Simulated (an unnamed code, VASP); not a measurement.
# Cross-check of Si32HO64 (start site: H_i (bond centre, by O)) between VASP and the unnamed code, part 2 of 2

Wanted: the spread between two codes on one cell, functional and k mesh. Of the first pair: The structure shown is the start of the unnamed-code relaxation below; VASP solves that cell, so the two are compared at the walk's first step.

VASP 6.6.1 and the unnamed code.

So far. Step 3 (VASP: single point, r2SCAN, start cell, pair 1): The run ends at a pressure of 15.11 GPa, with forces up to 61 eV/Å.

**6. VASP: single point, r2SCAN, relaxed atoms in a fixed cell, pair 2**

Level of this step: r2SCAN; plane waves and PAW (Si, O, H) (VASP).

The same cell, functional and mesh now go to VASP, with its own data sets.

INCAR

```
SYSTEM = Si32HO64
PREC = Accurate
ENCUT = 580
EDIFF = 1E-06
NELM = 120
ISMEAR = 0
SIGMA = 0.01
LREAL = Auto
ALGO = Normal
METAGGA = R2SCAN
LASPH = .TRUE.
NELECT = 514
NBANDS = 328
LORBIT = 11
LWAVE = .FALSE.
LCHARG = .FALSE.
ISIF = 2
ISYM = 0
GGA_COMPAT = .FALSE.
EFERMI = MIDGAP
LMIXTAU = .TRUE.
NCORE = 2
```

POSCAR

```
Si32HO64
1.0
    0.0000000000      8.3695907200      5.3368095000
    8.3695907200      0.0000000000      5.3368095000
    8.3695907200      8.3695907200      0.0000000000
Si O H
32 64 1
Direct
    0.0046447982      0.0057574294      0.9943464867
    0.2505209516      0.2480236395      0.2515138422
[... 8 atom lines left out ...]
    0.1278007727      0.6234137509      0.1243643419
    0.3697216420      0.8675430171      0.3849608991
[... 2 atom lines left out ...]
    0.1207449552      0.6244288593      0.6278305387
[... 1 atom line left out ...]
    0.5019402627      0.9967054893      0.0034000396
[... 1 atom line left out ...]
    0.6298219548      0.1199356063      0.1261650714
    0.8724864202      0.3763585937      0.3756470101
    0.5003215138      0.9985244465      0.4997856137
[... 4 atom lines left out ...]
    0.7653626006      0.7516894710      0.2455983968
    0.6298857907      0.6242961216      0.1215761701
    0.8761317629      0.8748238893      0.3745773134
    0.4924204338      0.5017503891      0.5052924411
[... 1 atom line left out ...]
    0.6234080277      0.6222608221      0.6265965830
    0.8781906238      0.8714384529      0.8713628060
    0.0057883567      0.9986463980      0.1528602677
[... 5 atom lines left out ...]
    0.2213369668      0.0281241094      0.3751636034
[... 3 atom lines left out ...]
    0.0031271846      0.9995241093      0.8439609762
[... 2 atom lines left out ...]
    0.2687998843      0.4641082941      0.6341927435
[... 1 atom line left out ...]
    0.4709280916      0.2777707807      0.6254045460
    0.9996646986      0.4998866947      0.1537593939
    0.2400717415      0.7505578497      0.4068270019
    0.9993241344      0.5004597473      0.3467597010
[... 4 atom lines left out ...]
    0.4735316050      0.7763015681      0.1267543364
[... 3 atom lines left out ...]
    0.2254558327      0.7585085017      0.6080295634
[... 3 atom lines left out ...]
    0.4702881991      0.7751704461      0.6261091751
    0.5002455001      0.9957731313      0.1576458273
    0.7491978125      0.2510990567      0.4031144798
    0.5017243066      0.9970931968      0.3483265266
[... 2 atom lines left out ...]
    0.7787169223      0.4680515629      0.1252836506
    0.7231683711      0.0278411457      0.3743883751
[... 2 atom lines left out ...]
    0.7498689346      0.2508561363      0.9024454534
[... 1 atom line left out ...]
    0.7488624168      0.2500833592      0.5978180253
[... 1 atom line left out ...]
    0.7783883611      0.4709798381      0.6253132360
    0.7234921896      0.0259085258      0.8756682089
[... 2 atom lines left out ...]
    0.7506103638      0.7504162840      0.4029072673
    0.5005639210      0.5008693487      0.3464185761
    0.7685035120      0.7387867155      0.0798875453
    0.4667463572      0.6962246556      0.4417140188
    0.7970235290      0.9934336500      0.1117067959
    0.7186398256      0.5311934572      0.3761481781
    0.9786571209      0.7807914207      0.1206999880
    0.5029253998      0.4884282996      0.6612870441
    0.7494160463      0.7498784669      0.8966727954
[... 1 atom line left out ...]
    0.7476891778      0.7497793626      0.5969178940
[... 4 atom lines left out ...]
    0.6315311386      0.8097957399      0.2321728232
```

KPOINTS

```
Points of the shifted mesh
1
Reciprocal
 0.2500000000  0.2500000000  0.2500000000 1
```

PAW data sets: Si, O and H (PBE family, release 64).

Run with:

```bash
$ mpirun -np 8 vasp_std
```

What it wrote:

```text
[banner, memory and clock lines left out]
running    8 mpi-ranks, on    1 nodes
[...]
[... a notice as in an earlier step ...]

 LDA part: xc-table for (None), standard interpolation
 POSCAR, INCAR and KPOINTS ok, starting setup
[...]
entering main loop
       N       E                     dE             d eps       ncg     rms          rms(c)
DAV:   1     0.284484506482E+04    0.28448E+04   -0.31598E+05   656   0.173E+03
DAV:   2    -0.961619408796E+03   -0.38065E+04   -0.37155E+04   776   0.372E+02
DAV:   3    -0.115371231224E+04   -0.19209E+03   -0.19083E+03   792   0.842E+01
DAV:   4    -0.115604956048E+04   -0.23372E+01   -0.23284E+01   784   0.101E+01
DAV:   5    -0.115608439868E+04   -0.34838E-01   -0.34783E-01   768   0.113E+00BRMIX: very serious problems
 the old and the new charge density differ
 old charge density:   513.00000 new  514.00000
    0.727E+01
DAV:   6    -0.998825738590E+03    0.15726E+03   -0.19285E+02   744   0.231E+01    0.391E+01
DAV:   7    -0.924003480143E+03    0.74822E+02   -0.28121E+01   736   0.131E+01    0.139E+01
DAV:   8    -0.968121791712E+03   -0.44118E+02   -0.23387E+01   728   0.965E+00    0.776E+00
DAV:   9    -0.921298950372E+03    0.46823E+02   -0.15096E+01   696   0.762E+00    0.253E+00
[...]
DAV:  20    -0.927414936343E+03   -0.16090E-04   -0.29735E-06   496   0.590E-03    0.126E-03
DAV:  21    -0.927414938725E+03   -0.23822E-05   -0.47423E-07   400   0.245E-03    0.523E-04
DAV:  22    -0.927414939157E+03   -0.43139E-06   -0.15656E-07   376   0.136E-03
   1 F= -.92741494E+03 E0= -.92741494E+03  d E =0.000000E+00
```

From OUTCAR (step 6):

```text
  Total       32.4450466     25.8697910     43.5808588      2.6445914      1.8087241     -7.0951770
  in kB       69.5246557     55.4349122     93.3869577      5.6669453      3.8758125    -15.2038535
  external PRESSURE =      72.7821752 kB  Pullay stress =       0.0000000 kB

 POSITION                                       TOTAL-FORCE (eV/Angst)
 -----------------------------------------------------------------------------------
      8.37046      8.36115      0.05551        -0.032480      0.023169     -0.006681
      4.18092      4.20183      2.66064         0.003166     -0.004296      0.002125
      2.08452      2.11322      1.33413         0.009416      0.008009      0.003136
      6.27893      6.29095      4.01151        -0.003029     -0.007006     -0.005377
     12.55121     12.54538     10.66740        -0.005207      0.007490     -0.000774
      8.37063      8.37369      2.66757        -0.011780      0.010633     -0.009647
      6.26670      6.28633      1.33637        -0.003906     -0.009793      0.000173
     10.45577     10.49312      3.98762         0.007859      0.005844     -0.004742
      4.17820      0.00519      2.66363         0.007090     -0.007585      0.002002
      8.37919      4.20371      5.33119         0.002022      0.000034     -0.000993
      6.25860      2.11052      4.00909        -0.000430     -0.002619     -0.005310
     10.48295      6.31638      6.60305         0.027855     -0.030310      0.028906
      8.37102     12.55840      7.99802        -0.001921     -0.000594      0.002543
     12.53986      8.35698      5.32156         0.004654      0.001879      0.012463
[...]
-----------------------------------------------------------------------------------
    total drift:                                0.013246     -0.012870     -0.002887

  FREE ENERGIE OF THE ION-ELECTRON SYSTEM (eV)
  ---------------------------------------------------
  free  energy   TOTEN  =      -927.4149391569 eV

  energy  without entropy=     -927.4149391569  energy(sigma->0) =     -927.41493916

[... 1 part as in an earlier step ...]

[... 2 further parts left out ...]
[key lines of the parts left out:]
E-fermi :  12.4945
```

The run ends at a pressure of 7.28 GPa, with forces up to 0.096 eV/Å.

**7. Differences**

The two programs side by side:

```csv
quantity,unnamed code,VASP,difference
gap on the k mesh (eV),4.408,4.385,+0.023
```

The largest component of a force difference here is 73 meV/Å. A gap on the mesh is an upper bound, since the band edges may lie between its points. The cell carries a charge of -1 e against a uniform background, so its pressure also hangs on how the neutralising background is counted, and in a defect's cell a gap may be the spacing between its levels.

**8. Results**

```json
{"r.m.s. force difference (single point, r2SCAN, start cell, pair 1)": "7.9 % of the r.m.s. force", "r.m.s. force difference (single point, r2SCAN, relaxed atoms in a fixed cell, pair 2)": "15 meV/Å"}
```

The r.m.s. force difference is 7.9 % of the r.m.s. force (single point, r2SCAN, start cell, pair 1), beyond the 3 % picked in this series as the mark of a large difference. What causes the difference of the single point, r2SCAN, start cell, pair 1 pair stays open here. What causes the difference of the single point, r2SCAN, relaxed atoms in a fixed cell, pair 2 pair stays open here. Such differences can come from data sets, numerical settings and the points named under the comparisons, not from the functional's error against experiment.

[Lines on the potential files, build, host, timing and source positions are cut from VASP's logs without a mark.]

[Logs are printed without paths, hosts, clocks, repeated set-up lines and the standing remarks that a program may print on its own settings, such as how far it seeks lower states.]

[Hosts, paths, dates, database ids (printed as entryN), source tags and the programs' standing remarks are cut or masked in the printed files.]

[VASP runs that did not converge can be left out without a line of their own.]
